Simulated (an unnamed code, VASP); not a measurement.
## Two plane-wave programs on AlBiF2

```xyz
4
Lattice="4.7460 0.0000 0.0000 -2.3730 4.1102 0.0000 0.0000 0.0000 33.2533" Properties=species:S:1:pos:R:3 pbc="T T T"
Al    0.0000    2.7401   16.3372
Bi    2.3730    1.3701   15.7081
F     0.0000    2.7401   18.0157
F     2.3730    1.3701   13.6690
```

The cell was built by a generator and needn't be a form met in nature.

Alike in both runs: functional PBE; dispersion D3(BJ); k mesh 6 × 6 × 1; occupations gaussian, width 0.1 eV; no spin polarisation.

The unnamed code relaxed the structure, and its values are those at the end. VASP's run is a single point on that final structure, the one shown.

|  | VASP | unnamed code |
| --- | --- | --- |
| version | VASP 6.6.1 | unnamed code |
| potentials or method | VASP PAW PBE potentials, release 64 (Al, Bi_d, F) | scalar-relativistic, plane waves, PAW |
| plane-wave cutoff (eV) | 520 | 420 |
| valence electrons in the cell | 32 | 32 |

The unnamed code gave:

| Quantity | Value |
| --- | --- |
| gap on the k mesh at the Fermi level (eV) | 0.34 |
| least direct gap on the mesh (eV) | 0.34 |
| rms of the force components (eV/Å) | 0.002 |

Question: What did VASP give for the same quantities?

Answer: gap on the k mesh at the Fermi level (eV): 0.32; least direct gap on the mesh (eV): 0.32; rms of the force components (eV/Å): 0.072.

With one functional, cell and mesh, what is left measures potentials, basis and numerics. The unnamed code warned: «slab_cell_height_set».

Caveats: spin-orbit coupling is left out, which as a rule narrows the gap of such compounds by several tenths of an eV. As with any semilocal functional, this PBE gap is likely too small.
